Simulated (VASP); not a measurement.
OSZICAR of a VASP run on HgSe (zinc blende):

### OSZICAR
```
       N       E                     dE             d eps       ncg     rms          rms(c)
DAV:   1     0.109862277945E+03    0.10986E+03   -0.88318E+03   528   0.125E+03
DAV:   2     0.242034361972E+00   -0.10962E+03   -0.10414E+03   565   0.276E+02
DAV:   3    -0.440753115490E+01   -0.46496E+01   -0.46238E+01   615   0.583E+01
DAV:   4    -0.443399239149E+01   -0.26461E-01   -0.26456E-01   550   0.442E+00
DAV:   5    -0.443414213691E+01   -0.14975E-03   -0.14974E-03   610   0.317E-01    0.813E+00
DAV:   6    -0.407871580747E+01    0.35543E+00   -0.78576E-01   681   0.142E+01    0.621E+00
DAV:   7    -0.406972271281E+01    0.89931E-02   -0.16879E-01   555   0.343E+00    0.292E+00
DAV:   8    -0.406841812018E+01    0.13046E-02   -0.21851E-02   555   0.219E+00    0.257E-01
DAV:   9    -0.406802869816E+01    0.38942E-03   -0.30143E-03   590   0.912E-01    0.872E-02
DAV:  10    -0.406803434265E+01   -0.56445E-05   -0.22279E-04   545   0.194E-01    0.365E-02
DAV:  11    -0.406804154213E+01   -0.71995E-05   -0.29549E-05   555   0.609E-02    0.138E-02
DAV:  12    -0.406804499986E+01   -0.34577E-05   -0.56007E-06   565   0.218E-02    0.570E-03
DAV:  13    -0.406804537081E+01   -0.37095E-06   -0.58057E-07   403   0.967E-03
   1 F= -.40680454E+01 E0= -.40679329E+01  d E =-.406805E+01
       N       E                     dE             d eps       ncg     rms          rms(c)
DAV:   1    -0.648266746699E+01   -0.24146E+01   -0.52690E+01   535   0.944E+01    0.167E+01
DAV:   2    -0.446928573703E+01    0.20134E+01   -0.46047E+00   520   0.310E+01    0.595E+00
DAV:   3    -0.419998264574E+01    0.26930E+00   -0.53145E-01   560   0.791E+00    0.566E+00
DAV:   4    -0.414172268837E+01    0.58260E-01   -0.89358E-02   525   0.248E+00    0.162E+00
DAV:   5    -0.413855467349E+01    0.31680E-02   -0.72256E-03   555   0.931E-01    0.219E-01
DAV:   6    -0.413876506637E+01   -0.21039E-03   -0.99597E-04   575   0.289E-01    0.765E-02
DAV:   7    -0.413886382943E+01   -0.98763E-04   -0.87535E-05   595   0.752E-02    0.259E-02
DAV:   8    -0.413888037836E+01   -0.16549E-04   -0.26300E-05   590   0.583E-02    0.523E-03
DAV:   9    -0.413888200812E+01   -0.16298E-05   -0.14634E-06   539   0.101E-02    0.554E-03
DAV:  10    -0.413888222045E+01   -0.21233E-06   -0.41755E-07   415   0.479E-03
   2 F= -.41388822E+01 E0= -.41387698E+01  d E =-.708368E-01
       N       E                     dE             d eps       ncg     rms          rms(c)
DAV:   1    -0.432601598163E+01   -0.18713E+00   -0.37171E+00   540   0.236E+01    0.283E+00
DAV:   2    -0.416482258796E+01    0.16119E+00   -0.40696E-01   545   0.983E+00    0.924E-01
DAV:   3    -0.414872291736E+01    0.16100E-01   -0.56302E-02   530   0.235E+00    0.905E-01
DAV:   4    -0.414759422405E+01    0.11287E-02   -0.39566E-03   545   0.693E-01    0.948E-02
DAV:   5    -0.414745555919E+01    0.13866E-03   -0.10654E-03   550   0.483E-01    0.109E-01
DAV:   6    -0.414747097694E+01   -0.15418E-04   -0.14108E-04   570   0.149E-01    0.174E-02
DAV:   7    -0.414747273400E+01   -0.17571E-05   -0.24532E-06   522   0.211E-02    0.127E-02
DAV:   8    -0.414747568621E+01   -0.29522E-05   -0.36816E-06   560   0.133E-02    0.174E-03
DAV:   9    -0.414747571562E+01   -0.29412E-07   -0.49760E-08   325   0.167E-03
   3 F= -.41474757E+01 E0= -.41473633E+01  d E =-.794303E-01
```

Question: Which electronic solver shows in the log?

Answer: It is blocked Davidson (ALGO = Normal, or the opening steps of other solvers). The INCAR had ALGO = Normal.

Question: Can the final energy be trusted as converged?

Answer: The calculation finished and met its thresholds. It stopped with EDIFF = 1E-6, NELM = 100, NSW = 60 and EDIFFG = -0.01 after 3 ionic steps (PW91 GGA, plane waves, VASP's PBE PAW potentials (set 64)). Energy and stress use the plane-wave basis of the starting cell.

The compound is HgSe in the zinc blende structure. This run relaxes it. Symmetry was kept, so distortions that lower it aren't found.
